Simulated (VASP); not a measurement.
These are optB88-vdW, VASP's PBE PAW potentials (set 64) (plane waves; VASP) values and carry that method's errors.

The input files of a VASP run:

### KPOINTS
```
Automatic mesh
0
Gamma
4 4 4
0 0 0
```

**INCAR**
```
! general
SYSTEM    =  CsPbCl3
PREC      =  Accurate
ENCUT     =  520
LREAL     =  .FALSE.   ! projection in real space or not
LASPH     =  .TRUE.

! electronic loop
EDIFF     =  1E-6
NELM      =  100
ALGO      =  Normal
LMAXMIX   =  4

! smearing
ISMEAR    =  0   ! Gaussian
SIGMA     =  0.05   ! width (eV)

! functional
GGA       =  BO
LUSE_VDW  =  .TRUE.
AGGAC     =  0.0
PARAM1    =  0.1833333333
PARAM2    =  0.22

! ions
IBRION    =  2   ! conjugate gradients
NSW       =  60
ISIF      =  3   ! ions, shape and volume
EDIFFG    =  -0.02   ! ionic stop

! output
LWAVE     =  .FALSE.
LCHARG    =  .FALSE.
```

POSCAR:
```
CsPbCl3
1
    5.6100000000     0.0000000000     0.0000000000
    0.0000000000     5.6100000000     0.0000000000
    0.0000000000     0.0000000000     5.6100000000
Cs Pb Cl
1 1 3
Direct
  0.0000000000   0.0000000000   0.0000000000
  0.5000000000   0.5000000000   0.5000000000
  0.5000000000   0.0000000000   0.5000000000
  0.0000000000   0.5000000000   0.5000000000
  0.5000000000   0.5000000000   0.0000000000
```

POTCAR, in this order: Cs_sv Pb_d Cl (PBE.64 set). Program: vasp_std.

Energy and stress use the plane-wave basis of the starting cell. Unless said otherwise, spin-orbit coupling is left out, though it shifts the bands of the heavy elements here.

Problem. Estimate the energy per atom (σ→0), volume per atom, band gap (on the k-mesh).

Solution. 
```yaml
energy per atom (σ→0): -1.328 eV/atom
band gap (on the k-mesh): 2.09 eV
volume_per_atom: 36.13 Å^3/atom
```

File OSZICAR:
```
...
DAV:   3    -0.663843342153E+01    0.24136E-01   -0.94311E-02   668   0.310E+00    0.329E-01
DAV:   4    -0.663768305501E+01    0.75037E-03   -0.39213E-03   782   0.571E-01    0.109E-01
DAV:   5    -0.663759443098E+01    0.88624E-04   -0.48245E-04   706   0.166E-01    0.456E-02
DAV:   6    -0.663758020943E+01    0.14222E-04   -0.36429E-05   570   0.567E-02    0.975E-03
DAV:   7    -0.663757820648E+01    0.20029E-05   -0.36936E-06   624   0.236E-02    0.333E-03
DAV:   8    -0.663757930746E+01   -0.11010E-05   -0.10699E-06   396   0.648E-03    0.982E-04
DAV:   9    -0.663757961308E+01   -0.30563E-06   -0.12871E-07   310   0.414E-03
   2 F= -.66375796E+01 E0= -.66375796E+01  d E =-.996039E-02
```

The compound is CsPbCl3 in the cubic perovskite structure, the ideal cubic form; the compound distorts at low or room temperature. This run relaxes it. Symmetry was kept, so distortions that lower it aren't found. The start is a generated ideal cubic cell, not an already relaxed one.
